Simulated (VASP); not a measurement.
A cell of Yb (fcc) near equilibrium:

```yaml
crystal:
  lattice:
    - [0.00000, 2.71147, 2.71147]
    - [2.71147, 0.00000, 2.71147]
    - [2.71147, 2.71147, 0.00000]
  atoms:
    - { symbol: Yb, position: [0.00000, 0.00000, 0.00000] }
```

Computed with PBE GGA, VASP's PBE PAW potentials (set 64) (plane waves; VASP).

The 4f electrons are frozen in the core of the potential as a full, non-magnetic shell (divalent Yb), so the 4f levels are missing from the bands.

```csv
run,ΔE (meV/atom),σxx,σyy,σzz,"largest shear component, with its sign (GPa)",largest force (eV/Å)
as it is,0.0,0.02,0.02,0.02,0.00,0.000
after one change,3.1,-0.63,-0.39,-0.63,0.00,0.000
```
Stress is in GPa, positive when the cell is compressed.

Question: Which change was made?
A) uniaxial strain of -4.0 % along x
B) uniaxial strain of -4.0 % along z
C) biaxial strain of -1.0 % in the xz plane
D) biaxial strain of +2.0 % in the xz plane

Answer: D, biaxial strain of +2.0 % in the xz plane

The crystal is elemental Yb in the fcc structure.
